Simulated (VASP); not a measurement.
Given:

```
CELL_PARAMETERS angstrom
      4.85348     0.00000     0.00000
      0.00000     4.85348     0.00000
      0.00000     0.00000     3.24360
ATOMIC_POSITIONS crystal
  Zr 0.00000 0.00000 0.00000
  Zr 0.50000 0.50000 0.50000
  O  0.69427 0.30573 0.00000
  O  0.30573 0.69427 0.00000
  O  0.19427 0.19427 0.50000
  O  0.80573 0.80573 0.50000
```

All values below come from PBEsol GGA, VASP's PBE PAW potentials (set 64) (plane waves; VASP). Run with 520 eV cut-off, 5×5×8 Γ-centred mesh, tetrahedra with Blöchl corrections, potentials Zr_sv O.

Q: Tabulate the total density of states (states/eV per cell) up to the conduction-band edge against energy (eV; zero at the valence-band maximum or, without a gap, the Fermi level).

A: 
(E (eV), DOS (states/eV)): (-9.91, 0.00); (-9.24, 0.00); (-8.47, 0.00); (-7.81, 0.00); (-7.04, 0.00); (-6.38, 0.00); (-5.72, 0.00); (-4.95, 0.20); (-4.29, 3.35); (-3.51, 9.49); (-2.85, 3.16); (-2.08, 4.13); (-1.42, 7.31); (-0.76, 7.08); (0.01, 0.01); (0.67, 0.00); (1.44, 0.00); (2.11, 0.00); (2.88, 0.00); (3.54, 0.00)The conduction band starts at 3.59 eV. Its density of states isn't tabulated, since the run held only four empty bands, too few to fill it in.
Within 2 eV below the valence-band maximum the largest weight inside VASP's projection spheres is O p.

The structure comes from a computed database's ZrO2 entry (P4_2/mnm); how it stands against other phases isn't given here. It was relaxed first.
